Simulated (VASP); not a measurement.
A VASP calculation is set up with these files.

KPOINTS:
```
Automatic mesh
0
Gamma
5 5 5
0 0 0
```

### POSCAR
```
TlCl
1
    0.0000000000     3.8400000000     0.0000000000
    3.8400000000     0.0000000000     0.0000000000
    0.0000000000     0.0000000000     3.8400000000
Tl Cl
1 1
Direct
  0.0000000000   0.0000000000   0.0000000000
  0.5000000000   0.5000000000   0.5000000000
```

### INCAR
```
SYSTEM = TlCl
PREC = Accurate
ENCUT = 400
EDIFF = 1E-6
NELM = 100
ALGO = Normal
LREAL = .FALSE.
LASPH = .TRUE.
ISMEAR = 0
SIGMA = 0.05
GGA = PE
LMAXMIX = 4
LWAVE = .FALSE.
LCHARG = .FALSE.
ISIF = 2
```

POTCAR, in this order: Tl_d Cl (PBE.64 set). Program: vasp_std.

The run wrote:

### standard output
```
 -----------------------------------------------------------------------------
|                                                                             |
|     EEEEEEE  RRRRRR   RRRRRR   OOOOOOO  RRRRRR      ###     ###     ###     |
|     E        R     R  R     R  O     O  R     R     ###     ###     ###     |
|     E        R     R  R     R  O     O  R     R     ###     ###     ###     |
|     EEEEE    RRRRRR   RRRRRR   O     O  RRRRRR       #       #       #      |
|     E        R   R    R   R    O     O  R   R                               |
|     E        R    R   R    R   O     O  R    R      ###     ###     ###     |
|     EEEEEEE  R     R  R     R  OOOOOOO  R     R     ###     ###     ###     |
|                                                                             |
|     ERROR: the triple product of the basis vectors is negative exchange     |
|     two basis vectors                                                       |
|                                                                             |
|       ---->  I REFUSE TO CONTINUE WITH THIS SICK JOB ... BYE!!! <----       |
|                                                                             |
 -----------------------------------------------------------------------------
```

Problem. Read input and log: which fault does this run have?
A) LEPSILON was set with a meta-GGA
B) the lattice vectors form a left-handed set
C) LSORBIT needs the non-collinear program vasp_ncl
D) a metal was run with a tiny SIGMA on a coarse mesh

Solution. B, the lattice vectors form a left-handed set. VASP stops with an error: ERROR: the triple product of the basis vectors is negative exchange two basis vectors ----> I REFUSE TO CONTINUE WITH THIS SICK JOB ... BYE!!! <----

To mend it, correct POSCAR.
POSCAR:
```
TlCl
1
    3.8400000000     0.0000000000     0.0000000000
    0.0000000000     3.8400000000     0.0000000000
    0.0000000000     0.0000000000     3.8400000000
Tl Cl
1 1
Direct
  0.0000000000   0.0000000000   0.0000000000
  0.5000000000   0.5000000000   0.5000000000
```
The mended run (PBE GGA, plane waves, VASP's PBE PAW potentials (set 64)) converges, and its OSZICAR ends with
```
   1 F= -.60070329E+01 E0= -.60070329E+01  d E =-.120936E-15
```

The compound is TlCl in the CsCl type structure. The cell was not relaxed at this level.
